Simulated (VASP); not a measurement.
Here is the system:

```xyz
2
Lattice="4.2644 0.0000 0.0000 0.0000 4.2644 0.0000 0.0000 0.0000 4.2644" Properties=species:S:1:pos:R:3 pbc="T T T"
Ba     0.0000     0.0000     0.0000
Te     2.1322     2.1322     2.1322
```

Computed with PBE GGA, VASP's PBE PAW potentials (set 64) (plane waves; VASP). Run with 400 eV cut-off, 7×7×7 Γ-centred mesh, tetrahedra with Blöchl corrections, potentials Ba_sv Te.

### Question
The job: BaTe (relaxed from the CsCl type structure, space group Pm-3m), 2 atoms, PBE, static run, 400 eV, 7×7×7 Γ-centred mesh. Roughly how much core time does it take on a busy server core?

### Answer
About 9 core-seconds (one run on a shared machine, a rough figure). It had 20 irreducible k-points, 12 bands, up to 1422 plane waves and 13 electronic steps.

The structure was generated: BaTe was put into the CsCl type type (Pm-3m), which need not be its known phase. It was relaxed first, which changed the volume by -20 %.
